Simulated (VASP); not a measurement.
# TiAs (Pm-3m) in VASP: further runs

TiAs is run at these levels: PBEsol, RPBE; tasks: single point, relaxation of cell and atoms.

Everything below comes from runs of VASP 6.6.1. Logs are shortened: lines on timing, memory, paths and dates and some standing lists are left out, and cuts for length are marked.

## 1. The cell of the first run

Symmetry: Pm-3m, No. 221, cubic system. Conventional cell: a = 3.149 Å, b = 3.149 Å, c = 3.149 Å, α = 90.00°, β = 90.00°, γ = 90.00°. Within 3.6 Å of Ti (site symmetry m-3m) lie 8 As at 2.73 Å and 6 Ti at 3.15 Å. As (site symmetry m-3m) has 8 Ti at 2.73 Å and 6 As at 3.15 Å within 3.6 Å.

## 2. Single point, PBEsol

Contents of INCAR:

```
  PREC = Accurate
  ENCUT = 500
  EDIFF = 1E-6
  ISMEAR = -1
  SIGMA = 0.05
  LREAL = F
  LASPH = T
  NELM = 120
  ALGO = Normal
  ISIF = 2
  LWAVE = F
  LCHARG = T
  GGA = PS
  LELF = T
  LVHAR = T
  NBANDS = 16
  GGA_COMPAT = F
```

Contents of KPOINTS:

```
Automatic mesh
0
Gamma
  8 8 8
```

Contents of POSCAR:

```
TiAs
1.0
    3.1490105826      0.0000000000      0.0000000000
    0.0000000000      3.1490105826      0.0000000000
    0.0000000000      0.0000000000      3.1490105826
Ti As
1 1
Direct
    0.5000000000      0.5000000000      0.5000000000
    0.0000000000      0.0000000000      0.0000000000
```

Potentials or basis: VASP PAW PBE potentials, release 64 (Ti_sv, As).

Command:

```console
$ cat potpaw_PBE.64/Ti_sv/POTCAR potpaw_PBE.64/As/POTCAR > POTCAR
$ mpirun -np 1 vasp_std > vasp.out
```

OUTCAR:

```text
PREC = Accurate
   ENCUT = 500
   EDIFF = 1E-6
   ISMEAR = -1
   LREAL = F
   LASPH = T
   NELM = 120
   ISIF = 2
   GGA = PS

 ion  position               nearest neighbor table
   1  0.500  0.500  0.500-   2 2.73   2 2.73   2 2.73   2 2.73   2 2.73   2 2.73   2 2.73   2 2.73

   2  0.000  0.000  0.000-   1 2.73   1 2.73   1 2.73   1 2.73   1 2.73   1 2.73   1 2.73   1 2.73

  LATTYP: Found a simple cubic cell.
 ALAT       =     3.1490105826

  Lattice vectors:

 A1 = (   3.1490105826,   0.0000000000,   0.0000000000)
 A2 = (   0.0000000000,   3.1490105826,   0.0000000000)
 A3 = (   0.0000000000,   0.0000000000,   3.1490105826)

Analysis of symmetry for initial positions (statically):
=====================================================================
 Subroutine PRICEL returns:
 Original cell was already a primitive cell.

 Routine SETGRP: Setting up the symmetry group for a
 simple cubic supercell.

 Subroutine GETGRP returns: Found 48 space group operations
 (whereof 48 operations were pure point group operations)
 out of a pool of 48 trial point group operations.

The static configuration has the point symmetry O_h .

Analysis of symmetry for dynamics (positions and initial velocities):
=====================================================================
 Subroutine PRICEL returns:
 Original cell was already a primitive cell.

 Routine SETGRP: Setting up the symmetry group for a
 simple cubic supercell.

 Subroutine GETGRP returns: Found 48 space group operations
 (whereof 48 operations were pure point group operations)
 out of a pool of 48 trial point group operations.

The dynamic configuration has the point symmetry O_h .

 Subroutine INISYM returns: Found 48 space group operations
 (whereof 48 operations are pure point group operations),
 and found     1 'primitive' translations

----------------------------------------------------------------------------------------

                                     Primitive cell

  volume of cell :      31.2264

  direct lattice vectors                    reciprocal lattice vectors
     3.149010583  0.000000000  0.000000000     0.317560063  0.000000000  0.000000000
     0.000000000  3.149010583  0.000000000     0.000000000  0.317560063  0.000000000
     0.000000000  0.000000000  3.149010583     0.000000000  0.000000000  0.317560063

  length of vectors
     3.149010583  3.149010583  3.149010583     0.317560063  0.317560063  0.317560063

  position of ions in fractional coordinates (direct lattice)
     0.500000000  0.500000000  0.500000000
     0.000000000  0.000000000  0.000000000

  ion indices of the primitive-cell ions
   primitive index   ion index
                 1           1
                 2           2

----------------------------------------------------------------------------------------

 KPOINTS: Automatic mesh

Automatic generation of k-mesh.
 Grid dimensions read from file:
 generate k-points for:    8    8    8

 Generating k-lattice:

  Cartesian coordinates                     Fractional coordinates (reciprocal lattice)
     0.039695008  0.000000000  0.000000000     0.125000000  0.000000000  0.000000000
     0.000000000  0.039695008  0.000000000     0.000000000  0.125000000  0.000000000
     0.000000000  0.000000000  0.039695008     0.000000000  0.000000000  0.125000000

  Length of vectors
     0.039695008  0.039695008  0.039695008

  Shift w.r.t. Gamma in fractional coordinates (k-lattice)
     0.000000000  0.000000000  0.000000000

 Subroutine IBZKPT returns following result:
 ===========================================

 Found     35 irreducible k-points:

 Following reciprocal coordinates:
            Coordinates               Weight
  0.000000  0.000000  0.000000      1.000000
  0.125000  0.000000  0.000000      6.000000
  0.250000  0.000000  0.000000      6.000000
  0.375000  0.000000  0.000000      6.000000
  0.500000  0.000000  0.000000      3.000000
  0.125000  0.125000  0.000000     12.000000
[... 16 lines left out ...]
  0.375000  0.375000  0.125000     24.000000
  0.500000  0.375000  0.125000     24.000000
 [... further k-points ...]
   k-points           NKPTS =     35   k-points in BZ     NKDIM =     35   number of bands    NBANDS=     16
   number of dos      NEDOS =    301   number of ions     NIONS =      2
   total plane-waves  NPLWV =  13824
   dimension x,y,z NGX =    24 NGY =   24 NGZ =   24
   dimension x,y,z NGXF=    48 NGYF=   48 NGZF=   48
   ions per type =               1   1
   NGX,Y,Z   is equivalent  to a cutoff of  12.67, 12.67, 12.67 a.u.
   NGXF,Y,Z  is equivalent  to a cutoff of  25.34, 25.34, 25.34 a.u.
 SYSTEM =  unknown system
   PREC   = accura    normal or accurate (medium, high low for compatibility)
   ISTART =      0    job   : 0-new  1-cont  2-samecut
   ICHARG =      2    charge: 1-file 2-atom 10-const
   ISPIN  =      1    spin polarized calculation?
   LNONCOLLINEAR =      F non collinear calculations
   LSORBIT =      F    spin-orbit coupling
   LASPH  =      T    aspherical Exc in radial PAW
   ENCUT  =  500.0 eV  36.75 Ry    6.06 a.u.   5.74  5.74  5.74*2*pi/ulx,y,z
   NELM   =    120;   NELMIN=  2; NELMDL= -5     # of ELM steps
   EDIFF  = 0.1E-05   stopping-criterion for ELM
   LREAL  =      F    real-space projection
   EDIFFG = 0.1E-04   stopping-criterion for IOM
   NSW    =      0    number of steps for IOM
   IBRION =     -1    ionic relax: 0-MD 1-quasi-New 2-CG
   NFREE  =      0    steps in history (QN), initial steepest desc. (CG)
   ISIF   =      2    stress and relaxation
   ISYM   =      2    0-nonsym 1-usesym 2-fastsym
   POTIM  = 0.5000    time-step for ionic-motion
   TEBEG  =    0.0;   TEEND  =   0.0 temperature during run
   PSTRESS=    0.0 pullay stress
   NELECT =      17.0000    total number of electrons
   NUPDOWN=      -1.0000    fix difference up-down
   EMIN   =  10.00;   EMAX   =-10.00  energy-range for DOS
   EFERMI =   0.00;   METHOD = LEGACY
   ISMEAR =    -1;   SIGMA  =   0.05  broadening in eV -4-tet -1-fermi 0-gaus
   EFERMI_NEDOS =   21; number of points for ismear=-14 and -15
   IALGO  =     38    algorithm
   IMIX   =      4    mixing-type and parameters
     AMIX     =   0.40;   BMIX     =  1.00
     AMIX_MAG =   1.60;   BMIX_MAG =  1.00
  volume/ion in A,a.u.               =      15.61       105.36
  Fermi-wavevector in a.u.,A,eV,Ry     =   1.336750  2.526092 24.312276  1.786902
  Thomas-Fermi vector in A             =   2.465353
   LORBIT       =      0    0 simple, 1 ext, 2 COOP (PROOUT), +10 PAW based schemes
   GGA     = PS    functional components
   LHFCALC =     F    Hartree Fock is set to
   AEXX    =    0.0000 exact exchange contribution
   IVDW    =     0    specifies the selected vdW correction
   LEPSILON=     F    determine dielectric tensor
   LRPA    =     F    only Hartree local field effects (RPA)
 non-spin polarized calculation
  energy-cutoff  :      500.00
  volume of cell :       31.23
 maximum number of plane-waves:       840
 NGX is ok and might be reduce to    24
   NGX = 11   NGY = 11   NGZ = 11

 number of electron      16.9999992 magnetization

 Free energy of the ion-electron system (eV)
  ---------------------------------------------------
  ext. energy  EPLUGINS =         0.00000000
  ---------------------------------------------------
  free energy    TOTEN  =       -14.75040476 eV

  energy without entropy =      -14.73266753  energy(sigma->0) =      -14.74153614

 E-fermi :   8.9063     XC(G=0): -11.9289

 val. band max:        8.8269661900   @ k =   0.3750   0.2500   0.1250
 cond. band min:       8.9228516883   @ k =   0.5000   0.5000   0.2500
 fundamental gap:      0.0958854984
 Fermi energy:         8.9062895938

 k-point     1 :       0.0000    0.0000    0.0000
  band No.  band energies     occupation
      1     -47.6365      2.00000
      2     -23.9400      2.00000
      3     -23.9400      2.00000
      4     -23.9400      2.00000
      5      -4.6745      2.00000
      6       7.5370      2.00000
[... 8 lines left out ...]
     15      18.3068      0.00000
     16      18.3068      0.00000

 k-point     2 :       0.1250    0.0000    0.0000
  band No.  band energies     occupation
      1     -47.6339      2.00000
      2     -23.9700      2.00000
      3     -23.9371      2.00000
      4     -23.9371      2.00000
      5      -4.4602      2.00000
      6       6.6852      2.00000
[... 8 lines left out ...]
     15      17.9648      0.00000
     16      19.1470      0.00000

 k-point     3 :       0.2500    0.0000    0.0000
  band No.  band energies     occupation
      1     -47.6277      2.00000
      2     -24.0416      2.00000
      3     -23.9300      2.00000
      4     -23.9300      2.00000
      5      -3.8581      2.00000
      6       4.7082      2.00000
[... 8 lines left out ...]
     15      17.1335      0.00000
     16      21.6447      0.00000

 k-point     4 :       0.3750    0.0000    0.0000
  band No.  band energies     occupation
      1     -47.6215      2.00000
      2     -24.1124      2.00000
      3     -23.9229      2.00000
      4     -23.9229      2.00000
      5      -3.0440      2.00000
      6       2.8437      2.00000
[... 8 lines left out ...]
     15      16.5440      0.00000
     16      19.8199      0.00000
[... 324 lines left out ...]
 k-point    22 :       0.5000    0.2500    0.1250
  band No.  band energies     occupation
      1     -47.6079      2.00000
      2     -24.1197      2.00000
      3     -24.0109      2.00000
      4     -23.9385      2.00000
      5      -2.0059      2.00000
      6       3.0975      2.00000
[... 8 lines left out ...]
     15      18.4575      0.00000
     16      18.5877      0.00000

 k-point    23 :       0.3750    0.3750    0.1250
  band No.  band energies     occupation
      1     -47.6044      2.00000
      2     -24.0827      2.00000
      3     -24.0786      2.00000
      4     -23.9349      2.00000
      5      -1.8544      2.00000
      6       4.2949      2.00000
[... 8 lines left out ...]
     15      18.5671      0.00000
     16      19.7120      0.00000

 k-point    24 :       0.5000    0.3750    0.1250
  band No.  band energies     occupation
      1     -47.6019      2.00000
      2     -24.1078      2.00000
      3     -24.0760      2.00000
      4     -23.9322      2.00000
      5      -1.5999      2.00000
      6       3.9032      2.00000
[... 8 lines left out ...]
     15      18.9036      0.00000
     16      19.0120      0.00000

 [... further k-points ...]

------------------------ aborting loop because EDIFF is reached ----------------------------------------

  FORCE on cell =-STRESS in cart. coord.  units (eV):
  Direction    XX          YY          ZZ          XY          YZ          ZX
  --------------------------------------------------------------------------------------
  -------------------------------------------------------------------------------------
  Total        0.0621088      0.0621088      0.0621088      0.0000000      0.0000000      0.0000000
  in kB        3.1866995      3.1866995      3.1866995      0.0000000      0.0000000      0.0000000
  external PRESSURE =       3.1866995 kB  Pullay stress =       0.0000000 kB

 VOLUME and BASIS-vectors are now :
 -----------------------------------------------------------------------------
  energy-cutoff  :      500.00
  volume of cell :       31.23
      direct lattice vectors                 reciprocal lattice vectors
     3.149010583  0.000000000  0.000000000     0.317560063  0.000000000  0.000000000
     0.000000000  3.149010583  0.000000000     0.000000000  0.317560063  0.000000000
     0.000000000  0.000000000  3.149010583     0.000000000  0.000000000  0.317560063

 POSITION                                       TOTAL-FORCE (eV/Angst)
 -----------------------------------------------------------------------------------
      1.57451      1.57451      1.57451         0.000000      0.000000      0.000000
      0.00000      0.00000      0.00000         0.000000      0.000000      0.000000
 -----------------------------------------------------------------------------------
    total drift:                                0.000000      0.000000     -0.000000

  FREE ENERGIE OF THE ION-ELECTRON SYSTEM (eV)
  ---------------------------------------------------
  free  energy   TOTEN  =       -14.7504047563 eV

  energy  without entropy=      -14.7326675263  energy(sigma->0) =      -14.74153614
```

Run time: 10 s. Hardware: 1 thread of Intel Xeon Platinum 8259CL at 2.50GHz (Skylake/Cascade Lake), shared host; peak memory 0.15 GiB.

Results:

| Item | Value |
| --- | --- |
| Free energy | -14.7504 eV |
| Pressure | 0.3 GPa |

Caveat: the PAW data sets were made with another functional, which shifts forces and pressure a little.

## 3. Single point, PBEsol

This run uses another cell than the first one, of 16.30 Å³/atom, 1.044 times its volume.

Contents of INCAR:

```
PREC     = Accurate       # precision mode
ENCUT    = 500            # plane-wave cutoff, eV
EDIFF    = 1E-6           # SCF threshold, eV
ISMEAR   = -1             # smearing method
SIGMA    = 0.05           # smearing width, eV
LREAL    = F              # projectors in reciprocal space
LASPH    = T              # aspherical terms in the spheres
NELM     = 120            # most SCF steps
ALGO     = Normal         # electronic algorithm
ISIF     = 2              # what is computed and relaxed
LWAVE    = F              # write WAVECAR
LCHARG   = T              # write CHGCAR
GGA      = PS             # functional
LELF     = T              # ELF
LVHAR    = T            
NBANDS   = 16             # bands
GGA_COMPAT= F
```

KPOINTS is that of step 2.

Contents of POSCAR:

```
TiAs
1.0
    3.1946100000      0.0000000000      0.0000000000
    0.0000000000      3.1946100000      0.0000000000
    0.0000000000      0.0000000000      3.1946100000
Ti As
1 1
Direct
    0.5000000000      0.5000000000      0.5000000000
    0.0000000000      0.0000000000      0.0000000000
```

Potentials or basis: VASP PAW PBE potentials, release 64 (Ti_sv, As).

Command:

```console
$ cat potpaw_PBE.64/Ti_sv/POTCAR potpaw_PBE.64/As/POTCAR > POTCAR
$ mpirun -np 1 vasp_std > vasp.out
```

Run time: 12 s. Hardware: 1 thread of Intel Xeon Platinum 8259CL at 2.50GHz (Skylake/Cascade Lake), shared host; peak memory 0.14 GiB.

It converged, with:

* Free energy: -14.7305 eV
* Pressure: -5.0 GPa

Levels at points of the mesh, in eV from the Fermi level:
```csv
k point,band 4,band 5,band 6,band 7,band 8,band 9,band 10,band 11,band 12,band 13
"(0.00, 0.00, 0.00)",-32.95,-13.30,-1.26,-1.26,0.75,0.75,0.75,1.84,1.84,1.84
"(0.50, 0.00, 0.00)",-32.94,-11.33,-6.67,-0.99,-0.99,-0.48,2.00,2.73,5.54,5.54
"(0.50, 0.50, 0.00)",-32.92,-10.37,-4.33,-4.33,-1.29,0.80,0.80,2.15,2.75,2.99
"(0.50, 0.50, 0.50)",-33.07,-8.31,-4.79,-4.79,-4.79,2.81,2.81,3.16,3.16,3.16
```

Caveat: the PAW data sets were made with another functional, which shifts forces and pressure a little.

## 4. Single point, RPBE

This run uses another cell than the first one, of 16.30 Å³/atom, 1.044 times its volume.

Contents of INCAR:

```
SYSTEM = TiAs
  PREC = Accurate
  ENCUT = 500
  EDIFF = 1E-6
  ISMEAR = -1
  SIGMA = 0.05
  LREAL = .False.
  LASPH = .True.
  NELM = 120
  ALGO = Normal
  ISIF = 2
  LWAVE = .False.
  LCHARG = .True.
  GGA = RP
  LELF = .True.
  LVHAR = .True.
  NBANDS = 16
  GGA_COMPAT = .False.
```

Contents of KPOINTS:

```
regular mesh
0
Gamma
  8 8 8
  0 0 0
```

POSCAR is that of step 3.

Command:

```console
$ cat potpaw_PBE.64/Ti_sv/POTCAR potpaw_PBE.64/As/POTCAR > POTCAR
$ mpirun -np 1 vasp_std > vasp.out
```

Run time: 12 s. Hardware: 1 thread of Intel Xeon Platinum 8259CL at 2.50GHz (Skylake/Cascade Lake), shared host; peak memory 0.14 GiB.

Results (log left out):

```yaml
Free_energy: -12.8246 eV
Pressure: 2.9 GPa
```

Levels at points of the mesh, in eV from the Fermi level:
| k point | band 6 | band 7 | band 8 | band 9 | band 10 | band 11 |
| --- | --- | --- | --- | --- | --- | --- |
| (0.00, 0.00, 0.00) | -1.26 | -1.26 | 0.74 | 0.74 | 0.74 | 1.85 |
| (0.50, 0.00, 0.00) | -6.68 | -0.98 | -0.98 | -0.48 | 2.01 | 2.70 |
| (0.50, 0.50, 0.00) | -4.36 | -4.36 | -1.28 | 0.82 | 0.82 | 2.17 |
| (0.50, 0.50, 0.50) | -4.79 | -4.79 | -4.79 | 2.78 | 2.78 | 3.15 |

Caveat: the PAW data sets were made with another functional, which shifts forces and pressure a little.

## 5. Relaxation of cell and atoms, PBEsol

This run uses another cell than the first one, of 16.30 Å³/atom, 1.044 times its volume.

Contents of INCAR:

```
SYSTEM = TiAs
ALGO = Normal
EDIFF = 1E-7
EDIFFG = -0.01
ENCUT = 500
GGA = PS
GGA_COMPAT = .False.
IBRION = 2
ISIF = 3
ISMEAR = -1
LASPH = .True.
LCHARG = .False.
LREAL = .False.
LWAVE = .False.
NELM = 120
NELMIN = 4
NSW = 60
PREC = Accurate
SIGMA = 0.05
```

Contents of KPOINTS:

```
k-points
0
Gamma
  8 8 8
  0 0 0
```

POSCAR is that of step 4.

Command:

```console
$ cat potpaw_PBE.64/Ti_sv/POTCAR potpaw_PBE.64/As/POTCAR > POTCAR
$ mpirun -np 1 vasp_std > vasp.out
```

It took 24 s on 1 thread of Intel Xeon Platinum 8259CL at 2.50GHz (Skylake/Cascade Lake), shared host; peak memory 0.15 GiB.

Results (log left out):

```
Free energy                            : -14.7510 eV
Relaxed volume                         : 15.66 Å³/atom
Relaxed cell                           : a = 3.152 Å, b = 3.152 Å, c = 3.152 Å, α = 90.00°, β = 90.00°, γ = 90.00°
Space group after relaxing (to 0.05 Å) : Pm-3m (No. 221)
Energy gained by relaxing              : 10.2 meV/atom
Ionic steps                            : 3
Pressure after relaxing                : 0.0 GPa
```

Step by step:
```csv
step,energy change (eV),largest force (eV/Å),pressure (GPa),volume (Å³)
1,0.0000,0.0000,-4.87,32.60
2,-0.0069,0.0000,4.53,30.32
3,-0.0205,0.0000,-0.01,31.31
```

Final structure:
```
Ti As
1.0
     3.15188    0.00000    0.00000
     0.00000    3.15188    0.00000
     0.00000    0.00000    3.15188
Ti As
1 1
Direct
  0.50000 0.50000 0.50000
  0.00000 0.00000 0.00000
```

Levels at points of the mesh, in eV from the Fermi level:
```tsv
k point	band 5	band 6	band 7	band 8	band 9	band 10	band 11	band 12
(0.00, 0.00, 0.00)	-13.56	-1.36	-1.36	0.82	0.82	0.82	1.94	1.94
(0.50, 0.00, 0.00)	-11.47	-6.89	-1.04	-1.04	-0.53	2.11	2.90	5.85
(0.50, 0.50, 0.00)	-10.50	-4.46	-4.46	-1.35	0.83	0.83	2.35	2.91
(0.50, 0.50, 0.50)	-8.25	-5.00	-5.00	-5.00	2.98	2.98	3.25	3.25
```

Caveat: the PAW data sets were made with another functional, which shifts forces and pressure a little.

## 6. The runs side by side

| task | level | cell | gap on the mesh (eV) | pressure (GPa) |
| --- | --- | --- | --- | --- |
| single point | PBEsol | a = 3.149 Å, 2 atoms | none | 0.3 |
| single point | PBEsol | a = 3.195 Å, 2 atoms | none | -5.0 |
| single point | RPBE | a = 3.195 Å, 2 atoms | none | 2.9 |
| relaxation of cell and atoms | PBEsol | relaxed from a = 3.195 Å, 2 atoms | none | 0.0 |

Alike in all rows: potentials or basis VASP PAW PBE potentials, release 64 (Ti_sv, As); no spin polarisation; k mesh 8 × 8 × 8; cutoff (eV) 500; smearing fermi-dirac 0.05 eV.

Caveats: the PAW data sets were made with another functional, which shifts forces and pressure a little.

Total energies depend on the potentials used, so only differences within one code and one set of settings carry meaning.
